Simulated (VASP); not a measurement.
Method: PBE GGA with D4 dispersion, VASP's PBE PAW potentials (set 64) (plane waves; VASP 6.6.1).

A VASP calculation is set up with these files.

INCAR:
```
ALGO = Normal
EDIFF = 1E-7
ENCUT = 520
GGA = PE
ICHARG = 11
ISMEAR = 0
IVDW = 13
LASPH = .TRUE.
LCHARG = .FALSE.
LMAXMIX = 4
LORBIT = 11
LREAL = .FALSE.
LWAVE = .FALSE.
NELM = 100
PREC = Accurate
SIGMA = 0.05
SYSTEM = CdI2
```

**POSCAR**
```
CdI2
1
    2.1204968303    -3.6728085354     0.0000000000
    2.1204968303     3.6728085354    -0.0000000000
    0.0000000000     0.0000000000     6.8818550903
Cd I
1 2
Direct
  0.0000000000   0.0000000000   0.0000000000
  0.3333330000   0.6666670000   0.2517729459
  0.6666670000   0.3333330000   0.7482270541
```

### KPOINTS
```
k-points along high-symmetry lines
10
Line-mode
Reciprocal
  0.000000   0.000000   0.000000 ! GAMMA
  0.500000  -0.000000   0.000000 ! M

  0.500000  -0.000000   0.000000 ! M
  0.333333   0.333333   0.000000 ! K

  0.333333   0.333333   0.000000 ! K
  0.000000   0.000000   0.000000 ! GAMMA

  0.000000   0.000000   0.000000 ! GAMMA
  0.000000   0.000000   0.500000 ! A

  0.000000   0.000000   0.500000 ! A
  0.500000  -0.000000   0.500000 ! L

  0.500000  -0.000000   0.500000 ! L
  0.333333   0.333333   0.500000 ! H

  0.333333   0.333333   0.500000 ! H
  0.000000   0.000000   0.500000 ! A

  0.500000  -0.000000   0.500000 ! L
  0.500000  -0.000000   0.000000 ! M

  0.333333   0.333333   0.500000 ! H
  0.333333   0.333333   0.000000 ! K
```

POTCAR, in this order: Cd I (PBE.64 set). Program: vasp_std. Read from the step before: CHGCAR.

**Question.** What will the output report for the number of irreducible k-points (NKPTS), largest plane-wave count, number of space-group operations, FFT grid (NGX, NGY, NGZ)?

**Answer.** 
```json
{
  "number of irreducible k-points (NKPTS)": "90",
  "largest_plane_wave_count": "2916",
  "number_of_space_group_operations": "12",
  "FFT grid (NGX, NGY, NGZ)": "32 × 32 × 54"
}
```

The compound is CdI2 in the 1T layered structure. It was relaxed first.
